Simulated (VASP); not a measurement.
Output of a VASP run:

OUTCAR:
```
 ion  position               nearest neighbor table
   1  0.667  0.333  0.422-   3 2.51   3 2.51   3 2.51
   2  0.333  0.667  0.578-   3 2.51   3 2.51   3 2.51
   3  0.000  0.000  0.500-   1 2.51   2 2.51   2 2.51   1 2.51   1 2.51   2 2.51
  LATTYP: Found a hexagonal cell.
 ALAT       =     3.5567274376
 C/A-ratio  =     5.1753765023
 Subroutine PRICEL returns:
 Original cell was already a primitive cell.
 Subroutine GETGRP returns: Found 12 space group operations
The static configuration has the point symmetry D_3d.
The dynamic configuration has the point symmetry D_3d.
 Subroutine INISYM returns: Found 12 space group operations
 Subroutine IBZKPT returns following result:
 Found     19 irreducible k-points:

 Following reciprocal coordinates:
            Coordinates               Weight
  0.000000  0.000000  0.000000      1.000000
  0.083333 -0.000000  0.000000      6.000000
  0.166667 -0.000000  0.000000      6.000000
  0.250000 -0.000000  0.000000      6.000000
  0.333333 -0.000000  0.000000      6.000000
  0.416667 -0.000000  0.000000      6.000000
  0.500000 -0.000000  0.000000      3.000000
  0.083333  0.083333  0.000000      6.000000
  0.166667  0.083333  0.000000     12.000000
  0.250000  0.083333  0.000000     12.000000
  0.333333  0.083333  0.000000     12.000000
  0.416667  0.083333  0.000000     12.000000
  0.166667  0.166667  0.000000      6.000000
  0.250000  0.166667  0.000000     12.000000
  0.333333  0.166667  0.000000     12.000000
  0.416667  0.166667  0.000000      6.000000
  0.250000  0.250000  0.000000      6.000000
  0.333333  0.250000  0.000000     12.000000
  0.333333  0.333333  0.000000      2.000000
   k-points           NKPTS =     19   k-points in BZ     NKDIM =     19   number of bands    NBANDS=     15
   number of dos      NEDOS =    301   number of ions     NIONS =      3
   total plane-waves  NPLWV =  29160
   dimension x,y,z NGX =    18 NGY =   18 NGZ =   90
   dimension x,y,z NGXF=    36 NGYF=   36 NGZF=  180
   ions per type =               2   1
   PREC   = normal    normal or accurate (medium, high low for compatibility)
   ISTART =      1    job   : 0-new  1-cont  2-samecut
   ICHARG =      0    charge: 1-file 2-atom 10-const
   ISPIN  =      1    spin polarized calculation?
   LNONCOLLINEAR =      F non collinear calculations
   LSORBIT =      F    spin-orbit coupling
   INIWAV =      1    electr: 0-lowe 1-rand  2-diag
   ENCUT  =  400.0 eV  29.40 Ry    5.42 a.u.   5.80  5.80 30.02*2*pi/ulx,y,z
   NELM   =    100;   NELMIN=  4; NELMDL=  0     # of ELM steps
   EDIFF  = 0.1E-05   stopping-criterion for ELM
   LREAL  =      F    real-space projection
   NLSPLINE    = F    spline interpolate recip. space projectors
   LMAXMIX     =    6 max onsite mixed and CHGCAR
   VOSKOWN=      0    Vosko Wilk Nusair interpolation
   EDIFFG = 0.1E-04   stopping-criterion for IOM
   NSW    =      0    number of steps for IOM
   NBLOCK =      1;   KBLOCK =      1    inner block; outer block
   IBRION =     -1    ionic relax: 0-MD 1-quasi-New 2-CG
   NFREE  =      0    steps in history (QN), initial steepest desc. (CG)
   ISIF   =      2    stress and relaxation
   ISYM   =      2    0-nonsym 1-usesym 2-fastsym
   TEIN   =    0.0    initial temperature
   TEBEG  =    0.0;   TEEND  =   0.0 temperature during run
   SMASS  =  -3.00    Nose mass-parameter (am)
   PSTRESS=    0.0 pullay stress
   NELECT =      22.0000    total number of electrons
   EFERMI =   0.00;   METHOD = LEGACY
   ISMEAR =     0;   SIGMA  =   0.05  broadening in eV -4-tet -1-fermi 0-gaus
   IALGO  =     38    algorithm
   LDIAG  =      T    sub-space diagonalisation (order eigenvalues)
   IMIX   =      4    mixing-type and parameters
     AMIX     =   0.40;   BMIX     =  1.00
     AMIX_MAG =   1.60;   BMIX_MAG =  1.00
     AMIN     =   0.10
   GGA     = CA    functional components
   VOSKOWN =     0    Vosko Wilk Nusair interpolation
   LHFCALC =     F    Hartree Fock is set to
...
```

File OSZICAR:
```
       N       E                     dE             d eps       ncg     rms          rms(c)
DAV:   1    -0.247401271598E+02   -0.24740E+02   -0.12519E-04   640   0.139E-01    0.899E-03
DAV:   2    -0.247401259845E+02    0.11753E-05   -0.46443E-06   787   0.118E-02    0.282E-03
DAV:   3    -0.247401258908E+02    0.93677E-07   -0.34593E-07   460   0.359E-03    0.102E-03
DAV:   4    -0.247401258508E+02    0.40005E-07   -0.68620E-08   411   0.168E-03
   1 F= -.24740126E+02 E0= -.24740126E+02  d E =-.278973E-19
```

### OUTCAR
```
------------------------ aborting loop because EDIFF is reached ----------------------------------------
  FORCE on cell =-STRESS in cart. coord.  units (eV):
  Direction    XX          YY          ZZ          XY          YZ          ZX
  --------------------------------------------------------------------------------------
  Total        0.1124093      0.1124093      0.0039423     -0.0000000      0.0000000      0.0000000
  in kB        0.8930760      0.8930759      0.0313214     -0.0000000      0.0000000      0.0000000
  external PRESSURE =       0.6058244 kB  Pullay stress =       0.0000000 kB
  volume of cell :      201.66
      direct lattice vectors                 reciprocal lattice vectors
     3.556727438  0.000000000  0.000000000     0.281157333  0.162326273  0.000000000
    -1.778363719  3.080216107  0.000000000     0.000000000  0.324652546  0.000000000
     0.000000000  0.000000000 18.407403606     0.000000000  0.000000000  0.054325967
  FREE ENERGIE OF THE ION-ELECTRON SYSTEM (eV)
  ---------------------------------------------------
  free  energy   TOTEN  =       -24.7401258508 eV

  energy  without entropy=      -24.7401258508  energy(sigma->0) =      -24.74012585

 total charge

# of ion       s       p       d       tot
------------------------------------------
    1        1.342   2.429   0.000   3.771
    2        1.342   2.429   0.000   3.771
    3        0.324   6.579   1.544   8.447
--------------------------------------------------
tot          3.007  11.437   1.544  15.988
```
(Selected blocks of OUTCAR.)

### POSCAR
```
HfS2 monolayer
1
    3.5567274376    -0.0000000000     0.0000000000
   -1.7783637188     3.0802161070     0.0000000000
    0.0000000000     0.0000000000    18.4074036056
S Hf
2 1
Direct
  0.6666670000   0.3333330000   0.4218607278
  0.3333330000   0.6666670000   0.5781392722
  0.0000000000   1.0000000000   0.5000000000
```

**Question.** Reconstruct the remaining input files.

**Answer.** Several could match; the one computed here: the input of the run itself, LDA (Ceperley-Alder, Perdew-Zunger), plane waves, VASP's LDA PAW potentials (set 64).

File KPOINTS:
```
Automatic
0
gamma
  12 12 1
```

INCAR:
```
ALGO = Normal
EDIFF = 1E-6
ENCUT = 400
ISMEAR = 0
LASPH = .TRUE.
LCHARG = .FALSE.
LMAXMIX = 6
LORBIT = 11
LREAL = .FALSE.
LVHAR = .TRUE.
LWAVE = .FALSE.
NELM = 100
NELMIN = 4
PREC = Normal
SIGMA = 0.05
SYSTEM = HfS2 monolayer
```

POTCAR, in this order: S Hf_pv (LDA.64 set). Program: vasp_std. Read from the step before: WAVECAR.

The cell is a sheet with vacuum, built from HfS2 (1T layered).
